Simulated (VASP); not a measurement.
# RbAu2I6 (a cell with a defect) in VASP: a series of runs

Runs on RbAu2I6 (a cell with a defect). Level: PBE. Tasks: single point.

All numbers are computed with VASP 6.6.1; they aren't measurements. Logs are shortened: lines on timing, memory, paths and dates and some standing lists are left out, and cuts for length are marked.

### 1 The structure

The cell holds a defect, 9 atoms: a = 7.755 Å, b = 8.054 Å, c = 8.597 Å, α = 66.00°, β = 67.28°, γ = 60.31°.

The cell was built by a generator and needn't be a form met in nature.

### 2 Single point, PBE

INCAR reads:

```
PREC     = Accurate       # precision mode
ENCUT    = 520            # plane-wave cutoff, eV
EDIFF    = 1E-6           # SCF threshold, eV
ISMEAR   = -1             # smearing method
SIGMA    = 0.05           # smearing width, eV
LREAL    = F              # projectors in reciprocal space
LASPH    = T              # aspherical terms in the spheres
NELM     = 100            # most SCF steps
ALGO     = Fast           # electronic algorithm
ISIF     = 2              # what is computed and relaxed
LWAVE    = F              # write WAVECAR
LCHARG   = F              # write CHGCAR
GGA      = PE             # functional
NBANDS   = 46             # bands
```

KPOINTS reads:

```
Automatic mesh
0
Gamma
  2 2 2
```

POSCAR reads:

```
RbAu2I6
1.0
    3.1586830000      3.8227030000      5.9621710000
    3.2990390000     -4.1210870000      6.0824980000
    8.5940820000     -0.1543880000     -0.1363430000
Au Rb I
2 1 6
Direct
    0.0079233832      0.9874307506      0.9923291386
    0.5089873535      0.5090393967      0.4988136577
    0.2848906617      0.2756596135      0.2277776607
    0.2659820352      0.8080056485      0.1863470608
    0.2041720240      0.7341776110      0.8131797820
    0.7358245003      0.2134916773      0.8240261485
    0.7983000194      0.2767525413      0.1836838272
    0.7179255655      0.6955280351      0.3489498480
    0.2830992301      0.2823353014      0.6527575725
```

Potentials or basis: VASP PAW PBE potentials, release 64 (Au, Rb_sv, I).

On the command line:

```sh
> cat potpaw_PBE.64/Au/POTCAR potpaw_PBE.64/Rb_sv/POTCAR potpaw_PBE.64/I/POTCAR > POTCAR
> mpirun -np 1 vasp_std > vasp.out
```

OUTCAR:

```text
PREC = Accurate
   ENCUT = 520
   EDIFF = 1E-6
   ISMEAR = -1
   LREAL = F
   LASPH = T
   NELM = 100
   ISIF = 2
   GGA = PE

 ion  position               nearest neighbor table
   1  0.008  0.987  0.992-   6 2.50   5 2.55   4 2.57   7 2.84
   2  0.509  0.509  0.499-   8 2.40   9 2.75   4 3.27   6 3.29   5 3.31   7 3.34   3 4.68
   3  0.285  0.276  0.228-   9 3.67   6 3.85   7 3.86   7 3.93   5 3.93   4 4.00   8 4.06   4 4.09
                             8 4.17   2 4.68
   4  0.266  0.808  0.186-   1 2.57   2 3.27   3 4.00   3 4.09
   5  0.204  0.734  0.813-   1 2.55   2 3.31   3 3.93
   6  0.736  0.213  0.824-   1 2.50   2 3.29   3 3.85
   7  0.798  0.277  0.184-   1 2.84   2 3.34   3 3.86   3 3.93
   8  0.718  0.696  0.349-   2 2.40   3 4.06   3 4.17
   9  0.283  0.282  0.653-   2 2.75   3 3.67

  LATTYP: Found a triclinic cell.
 ALAT       =     8.0538064482
 B/A-ratio  =     1.8446710117
 C/A-ratio  =     2.6593096673
 COS(alpha) =     0.0030044879
 COS(beta)  =     0.5058185638
 COS(gamma) =     0.8488628006

  Lattice vectors:

 A1 = (  -3.2990390000,   4.1210870000,  -6.0824980000)
 A2 = (   1.9960040000,   8.0877860000, -12.3013390000)
 A3 = ( -20.3468470000,  -3.5139270000,  -5.6894850000)

Analysis of symmetry for initial positions (statically):
=====================================================================
 Subroutine PRICEL returns:
 Original cell was already a primitive cell.

 Routine SETGRP: Setting up the symmetry group for a
 triclinic supercell.

 Subroutine GETGRP returns: Found  1 space group operations
 (whereof  1 operations were pure point group operations)
 out of a pool of  2 trial point group operations.

The static configuration has the point symmetry C_1 .

Analysis of symmetry for dynamics (positions and initial velocities):
=====================================================================
 Subroutine PRICEL returns:
 Original cell was already a primitive cell.

 Routine SETGRP: Setting up the symmetry group for a
 triclinic supercell.

 Subroutine GETGRP returns: Found  1 space group operations
 (whereof  1 operations were pure point group operations)
 out of a pool of  2 trial point group operations.

The dynamic configuration has the point symmetry C_1 .

[... 98 lines left out ...]
   NSW    =      0    number of steps for IOM
   IBRION =     -1    ionic relax: 0-MD 1-quasi-New 2-CG
   NFREE  =      0    steps in history (QN), initial steepest desc. (CG)
   ISIF   =      2    stress and relaxation
   ISYM   =      2    0-nonsym 1-usesym 2-fastsym
   POTIM  = 0.5000    time-step for ionic-motion
   TEBEG  =    0.0;   TEEND  =   0.0 temperature during run
   PSTRESS=    0.0 pullay stress
   NELECT =      73.0000    total number of electrons
   NUPDOWN=      -1.0000    fix difference up-down
   EMIN   =  10.00;   EMAX   =-10.00  energy-range for DOS
   EFERMI =   0.00;   METHOD = LEGACY
   ISMEAR =    -1;   SIGMA  =   0.05  broadening in eV -4-tet -1-fermi 0-gaus
   EFERMI_NEDOS =   21; number of points for ismear=-14 and -15
   IALGO  =     68    algorithm
   IMIX   =      4    mixing-type and parameters
     AMIX     =   0.40;   BMIX     =  1.00
     AMIX_MAG =   1.60;   BMIX_MAG =  1.00
  volume/ion in A,a.u.               =      46.05       310.73
  Fermi-wavevector in a.u.,A,eV,Ry     =   0.917709  1.734219 11.458694  0.842190
  Thomas-Fermi vector in A             =   2.042709
   LORBIT       =      0    0 simple, 1 ext, 2 COOP (PROOUT), +10 PAW based schemes
   GGA     = PE    functional components
   LHFCALC =     F    Hartree Fock is set to
   AEXX    =    0.0000 exact exchange contribution
   IVDW    =     0    specifies the selected vdW correction
   LEPSILON=     F    determine dielectric tensor
   LRPA    =     F    only Hartree local field effects (RPA)
 non-spin polarized calculation
 RMM-DIIS sequential band-by-band and
  energy-cutoff  :      520.00
  volume of cell :      414.41
 maximum number of plane-waves:     11186
 NGX is ok and might be reduce to    60
   NGX = 29   NGY = 29   NGZ = 31

 number of electron      73.0000002 magnetization

 Free energy of the ion-electron system (eV)
  ---------------------------------------------------
  ext. energy  EPLUGINS =         0.00000000
  ---------------------------------------------------
  free energy    TOTEN  =       -18.98882760 eV

  energy without entropy =      -18.92129954  energy(sigma->0) =      -18.95506357

 E-fermi :   0.8866     XC(G=0):  -7.2884

 val. band max:        0.8352026896   @ k =   0.0000   0.0000   0.0000
 cond. band min:       0.9217717066   @ k =   0.5000   0.5000   0.0000
 fundamental gap:      0.0865690170
 Fermi energy:         0.8865537789

 k-point     1 :       0.0000    0.0000    0.0000
  band No.  band energies     occupation
      1     -25.0769      2.00000
      2     -11.6312      2.00000
      3     -11.0843      2.00000
      4     -10.9162      2.00000
      5     -10.8535      2.00000
      6     -10.7171      2.00000
[... 381 lines left out ...]
     45       7.1077      0.00000
     46       7.2835      0.00000

------------------------ aborting loop because EDIFF is reached ----------------------------------------

  FORCE on cell =-STRESS in cart. coord.  units (eV):
  Direction    XX          YY          ZZ          XY          YZ          ZX
  --------------------------------------------------------------------------------------
  -------------------------------------------------------------------------------------
  Total        4.6672829      5.0148935      5.1809679      3.0610074      0.8730523      0.3681706
  in kB       18.0444092     19.3883237     20.0303919     11.8343096      3.3753499      1.4234023
  external PRESSURE =      19.1543750 kB  Pullay stress =       0.0000000 kB

 VOLUME and BASIS-vectors are now :
 -----------------------------------------------------------------------------
  energy-cutoff  :      520.00
  volume of cell :      414.41
      direct lattice vectors                 reciprocal lattice vectors
     3.158683000  3.822703000  5.962171000     0.003621872  0.127224410  0.084234169
     3.299039000 -4.121087000  6.082498000    -0.000963508 -0.124682888  0.080452081
     8.594082000 -0.154388000 -0.136343000     0.115397817  0.001102169 -0.061842974

 POSITION                                       TOTAL-FORCE (eV/Angst)
 -----------------------------------------------------------------------------------
     11.81076     -4.19220      5.91799         1.690218     -0.682180      0.379863
      7.57392     -0.22910      6.06289        -0.121991      0.079660     -3.214133
      3.76683     -0.08213      3.34421        -0.046143     -0.019580     -0.024344
      5.10728     -2.34186      6.47512         0.561325      0.770945      0.096796
     10.05553     -2.37067      5.57207        -0.830578      0.889139     -0.237440
     10.11030      1.80580      5.57332        -1.125627     -1.314295     -0.234040
      5.01319      1.88278      6.41790        -0.393537      0.269819     -0.119832
      7.56118     -0.17579      8.46337         0.102210      0.037457      2.550805
      7.43551     -0.18210      3.31619         0.164123     -0.030965      0.802326
 -----------------------------------------------------------------------------------
    total drift:                                0.001654     -0.000188      0.002402

  FREE ENERGIE OF THE ION-ELECTRON SYSTEM (eV)
  ---------------------------------------------------
  free  energy   TOTEN  =       -18.9888276001 eV

  energy  without entropy=      -18.9212995416  energy(sigma->0) =      -18.95506357
```

OSZICAR:

```text
N       E                     dE             d eps       ncg     rms          rms(c)
DAV:   1     0.475449057012E+03    0.47545E+03   -0.28337E+04   736   0.128E+03
DAV:   2     0.185917922720E+02   -0.45686E+03   -0.44552E+03   976   0.230E+02
DAV:   3    -0.202002034559E+02   -0.38792E+02   -0.38439E+02  1016   0.697E+01
DAV:   4    -0.209420164650E+02   -0.74181E+00   -0.73990E+00   928   0.111E+01
DAV:   5    -0.209812328388E+02   -0.39216E-01   -0.39211E-01  1144   0.191E+00    0.147E+01
RMM:   6    -0.192024205922E+02    0.17788E+01   -0.10310E+01   785   0.106E+01    0.122E+01
RMM:   7    -0.190088309298E+02    0.19359E+00   -0.80601E-01   839   0.343E+00    0.684E+00
RMM:   8    -0.189918502870E+02    0.16981E-01   -0.17197E-01   848   0.173E+00    0.128E+00
RMM:   9    -0.189884393834E+02    0.34109E-02   -0.36647E-02   859   0.822E-01    0.322E-01
RMM:  10    -0.189888340398E+02   -0.39466E-03   -0.80041E-03   942   0.364E-01    0.164E-01
RMM:  11    -0.189887615743E+02    0.72466E-04   -0.15261E-03   974   0.168E-01    0.706E-02
RMM:  12    -0.189888179012E+02   -0.56327E-04   -0.51277E-04  1149   0.893E-02    0.386E-02
RMM:  13    -0.189888233968E+02   -0.54955E-05   -0.14189E-04  1250   0.448E-02    0.220E-02
RMM:  14    -0.189888258188E+02   -0.24221E-05   -0.48191E-05  1207   0.236E-02    0.565E-03
RMM:  15    -0.189888270183E+02   -0.11995E-05   -0.19931E-05  1185   0.136E-02    0.359E-03
RMM:  16    -0.189888276001E+02   -0.58182E-06   -0.80475E-06   920   0.838E-03
   1 F= -.18988828E+02 E0= -.18955064E+02  d E =-.675281E-01
```

Run time: 5.5 min. Hardware: 1 thread of Intel Xeon Platinum 8259CL at 2.50GHz (Skylake/Cascade Lake), shared host; peak memory 0.6 GiB.

Results:

```yaml
Free_energy: -18.9888 eV
Pressure: 1.9 GPa
Largest_force: 3.217 eV/Å
Band_gap_on_the_k_mesh: none (metal or under the smearing width)
```

Forces in eV/Å, atoms in the order of the input:
```
Au   1.690 -0.682  0.380
Au  -0.122  0.080 -3.214
Rb  -0.046 -0.020 -0.024
I    0.561  0.771  0.097
I   -0.831  0.889 -0.237
I   -1.126 -1.314 -0.234
I   -0.394  0.270 -0.120
I    0.102  0.037  2.551
I    0.164 -0.031  0.802
```

Caveat: the k mesh is coarse (spacing up to 0.48 Å⁻¹), so the values aren't converged; an odd number of electrons without spin polarisation forces a metal; a magnetic or distorted state may lie lower. The run has no spin-orbit coupling, so splittings on Au, I are missing.

[end of part 1 of 2]
